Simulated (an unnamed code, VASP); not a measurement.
## Cross-check of Au between VASP and the unnamed code

Wanted: the spread between two codes on one cell, functional and k mesh. The structure shown is the end of the unnamed-code relaxation below.

Calculated with the unnamed code; plane waves, with VASP 6.6.1 beside it; PBEsol.

### 1. Set-up

Symmetry: I4/mmm, No. 139, tetragonal system. The conventional cell has a = 2.850 Å, b = 2.850 Å, c = 4.206 Å, α = 90.00°, β = 90.00°, γ = 90.00°. Au has 12 Au at 2.85 to 2.91 Å nearest.

### 2. The unnamed code: relaxation, PBEsol

The unnamed code runs on its PAW soft_1 files.

This run makes the geometry at which the two programs are then compared.

Input file input.yaml:

```yaml
crystal:
  lattice:
    - [2.865798095, 0.0, 0.0]
    - [0.0, 2.865798095, 0.0]
    - [0.0, 0.0, 4.20598131]
  atoms:
    - { symbol: Au, position: [0.0, 0.0, 0.0] }
    - { symbol: Au, position: [0.5, 0.5, 0.5] }
kpoints:
  mp_grid: { grid: [15, 15, 11] }
scf:
  occupations: { method: fermi_dirac, width: 0.05 }
hamiltonian:
  xc: pbesol
  pseudopotentials: { kind: paw, paw: { folder: soft_1 }, xc_functional: pbe }
basis:
  ecutwfc: 600
output:
  forces: true
  stress: true
relax:
  f_tol: 0.005
  max_steps: 70
  cell: { stress_tol: 0.02, p_target: 0, fix: [c, alpha, beta, gamma] }
```

Command:

```
> dft run input.yaml --threads 4 --pin off --max-ram 10240MiB --backend cpu --events-out ev --progress --plain --runs-dir out
```

Numbers of over 12 decimals in the logs are rounded to 6 here.

Log:

```text
Engine: dft, aarch64-unknown-linux-gnu
Pseudopotentials: kind: paw
Pseudopotential: Au, paw, valence charge 19, recommended cutoff 420 eV (normal), soft_1/Au.paw
Functional definition: PBEsol
  exchange = pbesol_x
  correlation = pbesol_c
Crystal: 2 atoms, lattice volume = 34.543 Å³
Basis set: ecut = 600 eV, 1165 PW (Γ), exchange–correlation on 48×48×72 points (8 copies of the dense FFT grid, shifted against one another)
Bands: 23, of which v1, the nominal top of the filled ones, is band 19 counted from 1 (18 counted from 0)
Symmetry: 32 space group operations
Space group: I4/mmm (ITA 139), of the structure as read, at distance tolerance 3.3e-5 Å
k-points: 216 of 2475
Non-local potential: Au, projectors of the file, l = 0: 3, l = 1: 2, l = 2: 2, l = 3: 1
PAW form: soft (Blöchl's): semilocal exchange-correlation on the pseudo side does not see the compensation charge
PAW frozen core: Au, regenerated for the run's functional, and the local potential with it (the file was generated under x = pbe(κ = 0.804, μ = 0.219515), c = pbe(β = 0.066725))
PAW one-centre angular grid: Au, 590 points (default); XC on 64 Gauss nodes
Initial density: superposition of atomic densities (chi_scale 0.1, normalization cell)
Initial wavefunctions: pseudopotential atomic-orbital guess
Functional: x = pbesol(κ = 0.804, μ = 0.123457), c = pbesol(β = 0.046)
SCF iter   1: F=—  HF=-26018.326175 eV  |F-HF|=—  |Δ(HF+E_count)|=         —  Δρ=7.41e-2  dr2=2.11e0  ethr=3.10e-3  ⟨swp⟩=4.5  Hψ=18668  notcnv=0
preconditioner: auto → Kerker (q_TF=auto, 2.772 Å⁻¹)  [metal: Δε(μ)=0.040 eV  Ē_g=10.411 eV  σ=0.050 eV  W_gap=0.19  n_scr=14 (ndim 8)  ℏωp=29.6 eV  f_vac=0.000  D(μ)=0.61/eV (n_scr^D=2)]
SCF iter   2: F=—  HF=-26017.802309 eV  |F-HF|=—  |Δ(HF+E_count)|=   5.24e-1  Δρ=3.29e-2  dr2=4.02e-1  ethr=3.10e-3  ⟨swp⟩=2.8  Hψ=9621  notcnv=0  defer=12
SCF iter   3: F=—  HF=-26017.680391 eV  |F-HF|=—  |Δ(HF+E_count)|=   1.22e-1  Δρ=8.00e-3  dr2=1.31e-2  ethr=1.06e-3  ⟨swp⟩=2.0  Hψ=7968  notcnv=0  defer=12
SCF iter   4: F=—  HF=-26017.681964 eV  |F-HF|=—  |Δ(HF+E_count)|=   1.57e-3  Δρ=1.38e-3  dr2=3.63e-4  ethr=3.46e-5  ⟨swp⟩=2.3  Hψ=10297  notcnv=0  defer=12
SCF iter   5: F=—  HF=-26017.682034 eV  |F-HF|=—  |Δ(HF+E_count)|=   7.00e-5  Δρ=3.03e-4  dr2=3.39e-5  ethr=9.56e-7  ⟨swp⟩=2.0  Hψ=9070  notcnv=0  defer=12
SCF iter   6: F=—  HF=-26017.682038 eV  |F-HF|=—  |Δ(HF+E_count)|=   3.27e-6  Δρ=7.00e-5  dr2=1.55e-6  ethr=8.91e-8  ⟨swp⟩=2.1  Hψ=7155  notcnv=0  defer=12
SCF iter   7: F=-26017.682038 eV  HF=-26017.682038 eV  |F-HF|=4.69e-10  |Δ(HF+E_count)|=   9.88e-8  Δρ=8.97e-6  dr2=1.92e-8  ethr=2.63e-10  ⟨swp⟩=4.0  Hψ=16487  notcnv=0
SCF 1 converged in 7 iterations: F = -26017.682038 eV  dr2 = 1.92e-8
  greatest PAW one-centre occupation: 1.000 electrons in one spin orbital (limit 2), on the Au atom at site 1 (counted from 0), in its partial waves of l = 0
relax step   1: F+E_penalty+E_count = -26017.68203759 eV  Δ(F+E_penalty+E_count) = +0.000e0 eV  max|allowed force component| = 3.254e-30 eV/Å  Δτ_max = 0.0000 Å  P = -2.466 GPa  Ω = 34.543 Å³  fix = [c, alpha, beta, gamma]  reactions: c -3.266 GPa  (7 SCF iters, dr2 threshold 1.00e-7 eV, accepted)
[...]
relax step   2: F+E_penalty+E_count = -26017.67772640 eV  Δ(F+E_penalty+E_count) = +4.311e-3 eV  max|allowed force component| = 1.331e-30 eV/Å  Δτ_max = 0.0000 Å  P = +2.835 GPa  Ω = 33.538 Å³  energy of the carried Pulay correction = +2.453e-5 eV  fix = [c, alpha, beta, gamma]  (5 SCF iters, dr2 threshold 2.00e-7 eV, rejected (line search))
[...]
relax step   3: F+E_penalty+E_count = -26017.68458062 eV  Δ(F+E_penalty+E_count) = -2.543e-3 eV  max|allowed force component| = 3.944e-31 eV/Å  Δτ_max = 0.0000 Å  P = -0.651 GPa  Ω = 34.175 Å³  energy of the carried Pulay correction = +8.844e-6 eV  fix = [c, alpha, beta, gamma]  reactions: c -1.724 GPa  (8 SCF iters, accepted)
[...]
relax step   4: F+E_penalty+E_count = -26017.68458852 eV  Δ(F+E_penalty+E_count) = -7.900e-6 eV  max|allowed force component| = 2.367e-30 eV/Å  Δτ_max = 0.0000 Å  P = -0.546 GPa  Ω = 34.155 Å³  energy of the carried Pulay correction = +9.341e-6 eV  fix = [c, alpha, beta, gamma]  reactions: c -1.636 GPa  (3 SCF iters, dr2 threshold 3.28e-8 eV, accepted)
[...]
relax step   5: F+E_penalty+E_count = -26017.68457921 eV  Δ(F+E_penalty+E_count) = +9.317e-6 eV  max|allowed force component| = 6.705e-30 eV/Å  Δτ_max = 0.0000 Å  P = -0.546 GPa  Ω = 34.155 Å³  fix = [c, alpha, beta, gamma]  reactions: c -1.636 GPa  stress off target by 1.52e-3 GPa on what of the cell is left free  SCF on the basis re-selected at this cell (its energy is not comparable with the rows above)  (4 SCF iters)
basis re-selected at this cell: Δ(F+E_penalty+E_count) = +9.317e-6 eV, ΔP = -0.000 GPa vs the last step (what re-selecting the basis moved, of the pressure what is left beyond the Pulay correction that the steps carried, after the strain that the cell walked since its last selection, with what the two solves' SCF thresholds leave and, on support functions, any second-order correction that the steps lacked; it is no m [...]
SCF converged after 4 iterations
Free energy (F): -26017.684579 eV
Harris-Foulkes:  -26017.684579 eV  (|F-HF|=7.28e-12)
Internal energy: -26017.679767 eV  (E = F + TS)
E sigma→0 (E₀):  -26017.682173 eV
Entropy (-TS):   -0.004813 eV (-2.406 meV/atom)
Fermi energy:    20.373315 eV
--- Per-component energies (eV) ---
  E_band       = -425.625003
  E_kinetic    = 1155.585199
  E_local      = -3409.989213  (includes V_loc(G=0)·N_el)
  E_nonlocal   = 202.926348
  E_hartree    = 1472.027711
  E_xc         = -428.022634
  E_vxc        = -521.857758  (∫ρ·V_xc dr)
  E_paw        = -19180.714235  (= ΣΔE_a)
  E_vpaw       = -796.344756  (= ΣTr[D̂ρ^β])
  E_aug_tail   = -0.000238  (compensation charges beyond the density's cutoff)
  E_ewald      = -5830.111758
  E_core_change = 0.619054  (= ΣΔE_core)
  E_smearing   = -0.004813  (= −TS)
  E_closure    = -0.000000  (closes the sum)
  Σ components = -26017.684579   (vs F -26017.684579, Δ=0.00e0)
--- Forces (eV/Å), atoms counted from 1 ---
  atom   1  Au    -0.00000000     0.00000000     0.00000000
  atom   2  Au     0.00000000     0.00000000     0.00000000
  max |Σ_I F_I| component: 7.10e-30 eV/Å
--- Stress (GPa, compression-positive) ---
       -0.001520       0.000000       0.000000
        0.000000      -0.001520       0.000000
        0.000000       0.000000      -1.635817
  P = ⅓ Tr σ = -0.5463 GPa (-5.463 kbar)
--- Relaxed structure (4 steps of the walk, 3 accepted, 1 SCFs on fresh bases) ---
  F+E_penalty+E_count = -26017.68457921 eV   max|allowed force component| = 6.705e-30 eV/Å   (the final SCF, on the basis selected at the relaxed cell)
  cell:  # Å, volume = 34.1545 Å³
    - [2.849644, 0, 0.0]
    - [0, 2.849644, 0.0]
    - [0.0, 0.0, 4.20598131]
  atoms:
    - { symbol: Au, position: [0.0, 0.0, 0.0] }
    - { symbol: Au, position: [0.5, 0.5, 0.5] }
```

Wall time 13 s (4 threads of Arm Neoverse V1, shared host); peak memory 0.51 GiB.

Reading the cycles: dr2 is the Hartree energy of the density residual (eV), the measure of convergence; HF is the Harris–Foulkes estimate of the energy, which meets the free energy F at convergence.

### 3. VASP: single point, PBEsol

The same cell, functional, mesh and smearing now go to VASP, with its own data sets.

Lines of VASP's logs that name or quote its potential files are left out.

Input file INCAR:

```
SYSTEM = Au
  ALGO = Normal
  EDIFF = 1E-7
  ENCUT = 520
  GGA = PS
  ISIF = 2
  ISMEAR = -1
  LASPH = .TRUE.
  LCHARG = .TRUE.
  LELF = .TRUE.
  LREAL = .FALSE.
  LVHAR = .TRUE.
  LWAVE = .FALSE.
  NBANDS = 18
  NELM = 100
  PREC = Accurate
  SIGMA = 0.05
```

Input file POSCAR:

```
Au
1.0
    2.8496439662      0.0000000000      0.0000000000
    0.0000000000      2.8496439662      0.0000000000
    0.0000000000      0.0000000000      4.2059813100
Au
2
Direct
    0.0000000000      0.0000000000      0.0000000000
    0.5000000000      0.5000000000      0.5000000000
```

Input file KPOINTS:

```
k-points
0
G
  15 15 11
  0 0 0
```

PAW data sets: Au (PBE family, release 64).

Command:

```
> mpirun -np 1 vasp_std > vasp.out
```

Log:

```text
[banner, memory and clock lines left out]
POSCAR found type information on POSCAR Au
 POSCAR found :  1 types and       2 ions
|                                                                             |
|                                                                             |
|     You enforced a specific xc type in the INCAR file but a different       |
|     [... a line on the potential file left out ...]
|     I HOPE YOU KNOW WHAT YOU ARE DOING!                                     |
|                                                                             |

 LDA part: xc-table for (Slater+PW92), standard interpolation
 POSCAR, INCAR and KPOINTS ok, starting setup
 FFT: planning ... GRIDC
 FFT: planning ... GRID_SOFT
 FFT: planning ... GRID
 WAVECAR not read
 entering main loop
N       E                     dE             d eps       ncg     rms          rms(c)
DAV:   1     0.121425951833E+03    0.12143E+03   -0.11501E+04  7984   0.117E+03
DAV:   2    -0.643727123869E+01   -0.12786E+03   -0.12183E+03  8302   0.259E+02
DAV:   3    -0.851690244984E+01   -0.20796E+01   -0.20687E+01  9070   0.334E+01
DAV:   4    -0.852621877260E+01   -0.93163E-02   -0.93149E-02  8562   0.237E+00
DAV:   5    -0.852630059010E+01   -0.81817E-04   -0.81817E-04  8696   0.235E-01    0.135E+01
DAV:   6    -0.789864812264E+01    0.62765E+00   -0.11587E+00  8150   0.986E+00    0.834E+00
DAV:   7    -0.785339965540E+01    0.45248E-01   -0.11704E-01  8718   0.310E+00    0.360E+00
DAV:   8    -0.784777698273E+01    0.56227E-02   -0.85836E-03  8390   0.781E-01    0.428E-01
DAV:   9    -0.784774780348E+01    0.29179E-04   -0.37855E-05  8804   0.518E-02    0.184E-02
DAV:  10    -0.784775563446E+01   -0.78310E-05   -0.18176E-06  8604   0.132E-02    0.364E-03
DAV:  11    -0.784775563245E+01    0.20084E-08   -0.11941E-07  6450   0.274E-03
   1 F= -.78477556E+01 E0= -.78453599E+01  d E =-.479146E-02
```

Hardware: 1 MPI rank of an x86-64 processor (model not recorded), shared host.

From OUTCAR (step 3):

```text
 ion  position               nearest neighbor table
   1  0.000  0.000  0.000-   2 2.91   2 2.91   2 2.91   2 2.91   2 2.91   2 2.91   2 2.91   2 2.91

   2  0.500  0.500  0.500-   1 2.91   1 2.91   1 2.91   1 2.91   1 2.91   1 2.91   1 2.91   1 2.91

   2 primitive cells build up your supercell.

   2 primitive cells build up your supercell.

----------------------------------------------------------------------------------------

  volume of cell :      17.0773

  direct lattice vectors                    reciprocal lattice vectors
     1.424821983 -1.424821983 -2.102990655     0.350921031  0.000000000 -0.237756644
    -1.424821983  1.424821983 -2.102990655    -0.000000000  0.350921031 -0.237756644
     1.424821983  1.424821983  2.102990655     0.350921031  0.350921031  0.000000000

 Following reciprocal coordinates:
            Coordinates               Weight
  0.000000  0.000000  0.000000      1.000000
  0.066667  0.000000  0.000000      4.000000
  0.133333  0.000000  0.000000      4.000000
  0.200000  0.000000  0.000000      4.000000
  0.266667  0.000000  0.000000      4.000000
  0.333333  0.000000  0.000000      4.000000
  0.400000  0.000000  0.000000      4.000000
  0.466667  0.000000  0.000000      4.000000
  0.066667  0.066667  0.000000      4.000000
  0.133333  0.066667  0.000000      8.000000
  0.200000  0.066667  0.000000      8.000000
  0.266667  0.066667  0.000000      8.000000
  0.333333  0.066667  0.000000      8.000000
  0.400000  0.066667  0.000000      8.000000
  0.466667  0.066667  0.000000      8.000000
[...]
13      15.3846      0.00000
     14      15.7401      0.00000
     15      21.0824      0.00000
     16      22.8892      0.00000
     17      22.9813      0.00000
     18      27.3302      0.00000

 k-point    14 :       0.4000    0.0667    0.0000
  band No.  band energies     occupation
      1       2.4164      2.00000
      2       3.3489      2.00000
      3       3.8114      2.00000
      4       4.1212      2.00000
      5       4.1476      2.00000
      6       4.5235      2.00000
      7       5.6824      2.00000
      8       5.7969      2.00000
      9       5.8413      2.00000
     10       6.7006      2.00000
     11       7.7491      2.00000
     12      10.8964      0.00000
     13      15.9200      0.00000
     14      16.8463      0.00000
     15      19.3919      0.00000
     16      21.4348      0.00000
     17      24.0289      0.00000
     18      26.2411      0.00000

 k-point    15 :       0.4667    0.0667    0.0000
  band No.  band energies     occupation
      1       3.0151      2.00000
      2       3.3593      2.00000
      3       3.8079      2.00000
      4       3.9164      2.00000
      5       4.1716      2.00000
      6       4.3186      2.00000
      7       5.7010      2.00000
      8       5.7551      2.00000
      9       6.0977      2.00000
     10       6.4038      2.00000
     11       8.6920      1.99999
     12       9.7600      0.00018
     13      16.6528      0.00000
     14      17.8582      0.00000
     15      18.3588      0.00000
     16      19.9001      0.00000
     17      24.8256      0.00000
     18      25.4665      0.00000

 k-point    16 :       0.1333    0.1333    0.0000
  band No.  band energies     occupation
      1       0.1754      2.00000
      2       2.6897      2.00000
      3       2.9693      2.00000
      4       4.2870      2.00000
      5       4.7309      2.00000
      6       5.0375      2.00000
      7       5.7203      2.00000
      8       5.7388      2.00000
      9       6.2125      2.00000
     10       6.6613      2.00000
     11       7.5749      2.00000
     12      12.2115      0.00000
     13      13.8897      0.00000
     14      18.4601      0.00000
     15      18.9784      0.00000
     16      24.7171      0.00000
     17      26.0597      0.00000
     18      26.6321      0.00000

 [... further k-points ...]

------------------------ aborting loop because EDIFF is reached ----------------------------------------

  FORCE on cell =-STRESS in cart. coord.  units (eV):
  Direction    XX          YY          ZZ          XY          YZ          ZX
  --------------------------------------------------------------------------------------
  augment   135.23760   135.23760   135.43349    -0.00000    -0.00000     0.00000
  -------------------------------------------------------------------------------------
  Total       -0.0580144     -0.0580144     -0.4038481      0.0000000      0.0000000      0.0000000
  in kB       -2.7214323     -2.7214323    -18.9443653      0.0000000      0.0000000      0.0000000
  external PRESSURE =      -8.1290766 kB  Pullay stress =       0.0000000 kB

 VOLUME and BASIS-vectors are now :
 -----------------------------------------------------------------------------
  energy-cutoff  :      520.00
  volume of cell :       34.15
      direct lattice vectors                 reciprocal lattice vectors
     2.849643966  0.000000000  0.000000000     0.350921031  0.000000000  0.000000000
     0.000000000  2.849643966  0.000000000     0.000000000  0.350921031  0.000000000
     0.000000000  0.000000000  4.205981310     0.000000000  0.000000000  0.237756644

 POSITION                                       TOTAL-FORCE (eV/Angst)
 -----------------------------------------------------------------------------------
      0.00000      0.00000      0.00000        -0.000000     -0.000000      0.000000
      1.42482      1.42482      2.10299         0.000000      0.000000     -0.000000
 -----------------------------------------------------------------------------------
    total drift:                                0.000000      0.000000     -0.000000

  FREE ENERGIE OF THE ION-ELECTRON SYSTEM (eV)
  ---------------------------------------------------
  free  energy   TOTEN  =        -7.8477556325 eV

  energy  without entropy=       -7.8429641682  energy(sigma->0) =       -7.84535990

[... 8 further parts left out ...]
```

The run ends at a pressure of -0.81 GPa.

### 4. Differences

Known differences besides the potentials themselves: the data sets hold 38 valence electrons in the unnamed code (on its PAW soft_1 files) and 22 in VASP; the cutoff is 600 eV in the unnamed code and 520 eV in VASP; the unnamed code makes its cores anew for this functional, VASP keeps those of its PBE data sets; the unnamed code's pressure holds a Pulay correction, VASP's none. Total energies have different zeros and are not compared.

The two programs side by side:

```tsv
quantity	unnamed code	VASP	difference
pressure (GPa)	-0.55	-0.81	+0.27
```

### 5. Summary of results

```yaml
difference_in_pressure_single_point_pbesol: 0.27 GPa
```

What this shows: The difference in pressure is 0.27 GPa (single point, PBEsol), within the 1 GPa picked in this series as the mark of a large difference. The data sets hold unlike numbers of valence electrons (38 in the unnamed code and 22 in VASP), so part of the differences may come from the potentials. Such differences can come from data sets, numerical settings and the points named under the comparisons, not from the functional's error against experiment.

[Lines on the potential files, build, host, timing and source positions are cut from VASP's logs without a mark.]

[Logs are printed without paths, hosts, clocks, repeated set-up lines and the standing remarks that a program may print on its own settings, such as how far it seeks lower states.]

[Hosts, paths, dates, database ids (printed as entryN), source tags and the programs' standing remarks are cut or masked in the printed files.]

[VASP runs that did not converge can be left out without a line of their own.]
